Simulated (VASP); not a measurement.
All values below come from PBEsol GGA, VASP's PBE PAW potentials (set 64) (plane waves; VASP).

The input files of a VASP run:

### POSCAR
```
Ru
1
    0.0000000000     1.8824446641     1.8824446641
    1.8824446641    -0.0000000000     1.8824446641
    1.8824446641     1.8824446641     0.0000000000
Ru
1
Direct
  0.0000000000   0.0000000000   0.0000000000
```

File KPOINTS:
```
Automatic
0
Gamma
15 15 15
```

INCAR:
```
SYSTEM = Ru
PREC = Accurate; ENCUT = 530; LREAL = .False.
LASPH = .True.
EDIFF = 1E-7; NELM = 100; ALGO = Normal
LMAXMIX = 4
ISMEAR = 1; SIGMA = 0.1
GGA = PS
IBRION = 6; NSW = 1; ISIF = 3
POTIM = 0.015; NFREE = 2
LWAVE = .False.; LCHARG = .False.
```

POTCAR, in this order: Ru_pv (PBE.64 set). Program: vasp_std.

Output of the run:

File OSZICAR:
```
...
DAV:   2    -0.100661935886E+02    0.25464E+00   -0.53122E-01  6543   0.975E+00    0.959E-01
DAV:   3    -0.100499054834E+02    0.16288E-01   -0.47205E-02  7023   0.257E+00    0.560E-01
DAV:   4    -0.100507478179E+02   -0.84233E-03   -0.27265E-03  6927   0.643E-01    0.140E-01
DAV:   5    -0.100509636676E+02   -0.21585E-03   -0.24396E-04  7107   0.184E-01    0.489E-02
DAV:   6    -0.100509748688E+02   -0.11201E-04   -0.21954E-05  7050   0.634E-02    0.117E-02
DAV:   7    -0.100509732294E+02    0.16394E-05   -0.77568E-07  6918   0.118E-02    0.161E-03
DAV:   8    -0.100509731653E+02    0.64159E-07   -0.20489E-08  3468   0.200E-03
   7 F= -.10050973E+02 E0= -.10050882E+02  d E =-.272936E-03
       N       E                     dE             d eps       ncg     rms          rms(c)
DAV:   1    -0.101457286787E+02   -0.94755E-01   -0.24584E+00 20362   0.197E+01    0.236E+00
DAV:   2    -0.100602534228E+02    0.85475E-01   -0.17794E-01 21445   0.550E+00    0.566E-01
DAV:   3    -0.100540945811E+02    0.61588E-02   -0.15654E-02 22327   0.137E+00    0.239E-01
DAV:   4    -0.100541702895E+02   -0.75708E-04   -0.11133E-03 21937   0.378E-01    0.757E-02
DAV:   5    -0.100542257851E+02   -0.55496E-04   -0.52261E-05 22141   0.985E-02    0.201E-02
DAV:   6    -0.100542259185E+02   -0.13339E-06   -0.59618E-06 21874   0.320E-02    0.600E-03
DAV:   7    -0.100542260886E+02   -0.17011E-06   -0.14135E-07 14077   0.570E-03    0.136E-03
DAV:   8    -0.100542261402E+02   -0.51633E-07   -0.24985E-08 10403   0.223E-03
   8 F= -.10054226E+02 E0= -.10054075E+02  d E =-.452360E-03
       N       E                     dE             d eps       ncg     rms          rms(c)
DAV:   1    -0.101358788038E+02   -0.81653E-01   -0.15354E+00 20662   0.120E+01    0.176E+00
DAV:   2    -0.100674745254E+02    0.68404E-01   -0.75850E-02 21397   0.289E+00    0.684E-01
DAV:   3    -0.100541400072E+02    0.13335E-01   -0.34208E-02 21955   0.171E+00    0.202E-01
DAV:   4    -0.100542211315E+02   -0.81124E-04   -0.79757E-04 21091   0.447E-01    0.608E-02
DAV:   5    -0.100542255695E+02   -0.44380E-05   -0.28177E-05 23212   0.540E-02    0.139E-02
DAV:   6    -0.100542261596E+02   -0.59013E-06   -0.56565E-07 20965   0.961E-03    0.439E-03
DAV:   7    -0.100542260619E+02    0.97723E-07   -0.11345E-07 14301   0.421E-03
   9 F= -.10054226E+02 E0= -.10054075E+02  d E =-.452448E-03
       N       E                     dE             d eps       ncg     rms          rms(c)
DAV:   1    -0.100061458262E+02    0.48080E-01   -0.13412E+00 20671   0.113E+01    0.103E+00
DAV:   2    -0.100094250317E+02   -0.32792E-02   -0.30989E-02 21688   0.197E+00    0.471E-01
DAV:   3    -0.100354185426E+02   -0.25994E-01   -0.17843E-02 21694   0.123E+00    0.165E-01
DAV:   4    -0.100525223018E+02   -0.17104E-01   -0.24429E-03 21649   0.526E-01    0.288E-02
DAV:   5    -0.100540689761E+02   -0.15467E-02   -0.60659E-05 22219   0.958E-02    0.157E-02
DAV:   6    -0.100541942647E+02   -0.12529E-03   -0.10064E-06 21904   0.118E-02    0.456E-03
DAV:   7    -0.100542233873E+02   -0.29123E-04   -0.73397E-08 13157   0.403E-03    0.354E-04
DAV:   8    -0.100542252396E+02   -0.18523E-05   -0.50313E-09 10628   0.949E-04    0.169E-04
DAV:   9    -0.100542258552E+02   -0.61567E-06   -0.50953E-10 10406   0.313E-04    0.250E-05
DAV:  10    -0.100542262317E+02   -0.37647E-06   -0.58884E-11 10214   0.113E-04    0.937E-06
DAV:  11    -0.100542262460E+02   -0.14258E-07   -0.11367E-11 10184   0.479E-05
  10 F= -.10054226E+02 E0= -.10054075E+02  d E =-.452418E-03
       N       E                     dE             d eps       ncg     rms          rms(c)
DAV:   1    -0.101358215043E+02   -0.81595E-01   -0.15350E+00 20599   0.121E+01    0.176E+00
DAV:   2    -0.100674873623E+02    0.68334E-01   -0.76153E-02 21415   0.291E+00    0.684E-01
DAV:   3    -0.100541424079E+02    0.13345E-01   -0.34239E-02 21886   0.171E+00    0.203E-01
DAV:   4    -0.100542222208E+02   -0.79813E-04   -0.80858E-04 21007   0.452E-01    0.600E-02
DAV:   5    -0.100542257247E+02   -0.35038E-05   -0.28732E-05 23191   0.538E-02    0.142E-02
DAV:   6    -0.100542262871E+02   -0.56241E-06   -0.59536E-07 20920   0.992E-03    0.444E-03
DAV:   7    -0.100542261821E+02    0.10499E-06   -0.11709E-07 14478   0.423E-03    0.693E-04
DAV:   8    -0.100542261782E+02    0.39061E-08   -0.95602E-09 10532   0.100E-03
  11 F= -.10054226E+02 E0= -.10054075E+02  d E =-.452413E-03
       N       E                     dE             d eps       ncg     rms          rms(c)
DAV:   1    -0.100987900746E+02   -0.44564E-01   -0.12612E+00 20851   0.110E+01    0.102E+00
DAV:   2    -0.100684407076E+02    0.30349E-01   -0.31219E-02 21277   0.201E+00    0.474E-01
DAV:   3    -0.100560379949E+02    0.12403E-01   -0.18680E-02 21262   0.128E+00    0.148E-01
DAV:   4    -0.100543224471E+02    0.17155E-02   -0.23279E-03 21943   0.522E-01    0.353E-02
DAV:   5    -0.100542250826E+02    0.97364E-04   -0.76774E-05 21835   0.102E-01    0.168E-02
DAV:   6    -0.100542246842E+02    0.39840E-06   -0.18188E-06 22060   0.162E-02    0.256E-03
DAV:   7    -0.100542255780E+02   -0.89380E-06   -0.39866E-08 13259   0.284E-03    0.349E-04
DAV:   8    -0.100542257299E+02   -0.15187E-06   -0.36876E-09 10727   0.718E-04    0.144E-04
DAV:   9    -0.100542261752E+02   -0.44529E-06   -0.37942E-10 10337   0.292E-04    0.277E-05
DAV:  10    -0.100542262305E+02   -0.55351E-07   -0.79532E-11 10232   0.131E-04
  12 F= -.10054226E+02 E0= -.10054075E+02  d E =-.452416E-03
       N       E                     dE             d eps       ncg     rms          rms(c)
DAV:   1    -0.101357988843E+02   -0.81573E-01   -0.15580E+00 20635   0.122E+01    0.176E+00
DAV:   2    -0.100674820906E+02    0.68317E-01   -0.76562E-02 21439   0.290E+00    0.684E-01
DAV:   3    -0.100541414058E+02    0.13341E-01   -0.34078E-02 21916   0.171E+00    0.203E-01
DAV:   4    -0.100542211854E+02   -0.79780E-04   -0.79633E-04 21178   0.447E-01    0.612E-02
DAV:   5    -0.100542257552E+02   -0.45698E-05   -0.27679E-05 23236   0.541E-02    0.139E-02
DAV:   6    -0.100542262719E+02   -0.51666E-06   -0.55412E-07 20974   0.949E-03    0.437E-03
DAV:   7    -0.100542261755E+02    0.96370E-07   -0.10699E-07 14154   0.416E-03
  13 F= -.10054226E+02 E0= -.10054075E+02  d E =-.452446E-03
       N       E                     dE             d eps       ncg     rms          rms(c)
DAV:   1    -0.995246952043E+01    0.10176E+00   -0.20675E+00  2877   0.285E+01    0.538E-01
DAV:   2    -0.999197837913E+01   -0.39509E-01   -0.10414E-01  2664   0.434E+00    0.329E-01
DAV:   3    -0.100547226935E+02   -0.62744E-01   -0.19695E-02  3018   0.133E+00    0.691E-02
DAV:   4    -0.100562408763E+02   -0.15182E-02   -0.39739E-04  2769   0.284E-01    0.312E-02
DAV:   5    -0.100567207444E+02   -0.47987E-03   -0.32222E-06  3081   0.204E-02    0.208E-03
DAV:   6    -0.100567343988E+02   -0.13654E-04   -0.66278E-08  1863   0.371E-03    0.645E-04
DAV:   7    -0.100567387300E+02   -0.43312E-05   -0.48063E-09  1521   0.940E-04    0.192E-04
DAV:   8    -0.100567392750E+02   -0.54499E-06   -0.45058E-10  1395   0.309E-04    0.560E-05
DAV:   9    -0.100567393865E+02   -0.11146E-06   -0.10317E-10  1356   0.146E-04    0.208E-05
DAV:  10    -0.100567394075E+02   -0.21085E-07   -0.14149E-11  1356   0.608E-05
  14 F= -.10056739E+02 E0= -.10056548E+02  d E =-.572744E-03
       N       E                     dE             d eps       ncg     rms          rms(c)
DAV:   1    -0.100371589042E+02    0.19580E-01   -0.56463E+00  3233   0.543E+01    0.152E-01
DAV:   2    -0.100574084531E+02   -0.20250E-01   -0.21882E-01  2640   0.568E+00    0.949E-02
DAV:   3    -0.100567300793E+02    0.67837E-03   -0.18962E-03  3012   0.796E-01    0.805E-03
DAV:   4    -0.100567394456E+02   -0.93663E-05   -0.11749E-04  2808   0.154E-01    0.345E-03
DAV:   5    -0.100567394477E+02   -0.21582E-08   -0.57753E-07  3012   0.985E-03
  15 F= -.10056739E+02 E0= -.10056549E+02  d E =-.572731E-03
```

File OUTCAR:
```
------------------------ aborting loop because EDIFF is reached ----------------------------------------
  FORCE on cell =-STRESS in cart. coord.  units (eV):
  Direction    XX          YY          ZZ          XY          YZ          ZX
  --------------------------------------------------------------------------------------
  Total        0.0654004      0.0654004      0.0654004      0.0000000     -0.0000000      0.0000000
  in kB        7.8540584      7.8540584      7.8540584      0.0000000     -0.0000000      0.0000000
  external PRESSURE =       7.8540584 kB  Pullay stress =       0.0000000 kB
  volume of cell :       13.34
      direct lattice vectors                 reciprocal lattice vectors
     0.000000000  1.882444664  1.882444664    -0.265612057  0.265612057  0.265612057
     1.882444664  0.000000000  1.882444664     0.265612057 -0.265612057  0.265612057
     1.882444664  1.882444664  0.000000000     0.265612057  0.265612057 -0.265612057
 POSITION                                       TOTAL-FORCE (eV/Angst)
 -----------------------------------------------------------------------------------
     -0.01500      0.00000      0.00000        -0.000000     -0.000000      0.000000
 -----------------------------------------------------------------------------------
    total drift:                               -0.000354      0.000000      0.000000
  FREE ENERGIE OF THE ION-ELECTRON SYSTEM (eV)
  ---------------------------------------------------
  free  energy   TOTEN  =       -10.0567394477 eV

  energy  without entropy=      -10.0561667166  energy(sigma->0) =      -10.05654854

   1 f/i=    0.000000 THz     0.000000 2PiTHz    0.000000 cm-1     0.000000 meV
             X         Y         Z           dx          dy          dz
      0.000000  0.000000  0.000000    -0.997485    0.070872    0.000000

   2 f/i=    0.000000 THz     0.000000 2PiTHz    0.000000 cm-1     0.000000 meV
             X         Y         Z           dx          dy          dz
      0.000000  0.000000  0.000000     0.000000    0.000000    1.000000

   3 f/i=    0.000000 THz     0.000000 2PiTHz    0.000000 cm-1     0.000000 meV
             X         Y         Z           dx          dy          dz
      0.000000  0.000000  0.000000    -0.070872   -0.997485    0.000000

 ELASTIC MODULI CONTR FROM IONIC RELAXATION (kBar)
 Direction    XX          YY          ZZ          XY          YZ          ZX
 --------------------------------------------------------------------------------
 XX           0.0000      0.0000      0.0000      0.0000      0.0000      0.0000
 YY           0.0000      0.0000      0.0000      0.0000      0.0000      0.0000
 ZZ           0.0000      0.0000      0.0000      0.0000      0.0000      0.0000
 XY           0.0000      0.0000      0.0000      0.0000      0.0000      0.0000
 YZ           0.0000      0.0000      0.0000      0.0000      0.0000      0.0000
 ZX           0.0000      0.0000      0.0000      0.0000      0.0000      0.0000
 --------------------------------------------------------------------------------

 TOTAL ELASTIC MODULI (kBar)
 Direction    XX          YY          ZZ          XY          YZ          ZX
 --------------------------------------------------------------------------------
 XX        5000.7094   2694.0409   2694.0409      0.0000     -0.0000     -0.0000
 YY        2694.0409   5000.7094   2694.0409     -0.0000      0.0000      0.0000
 ZZ        2694.0409   2694.0409   5000.7094      0.0000      0.0000     -0.0000
 XY           0.0000     -0.0000      0.0000   2711.8757      0.0000      0.0000
 YZ          -0.0000      0.0000      0.0000      0.0000   2711.8757      0.0000
 ZX          -0.0000      0.0000     -0.0000      0.0000      0.0000   2711.8757
 --------------------------------------------------------------------------------
```
(Selected blocks of OUTCAR.)

Finite-difference elastic constants of metals are sensitive to mesh and smearing; shear constants can be off by tens of GPa.

The structure comes from a measured Ru entry (Fm-3m) of the Crystallography Open Database, whose conditions weren't checked. It was relaxed first, which changed the volume by -5 %.
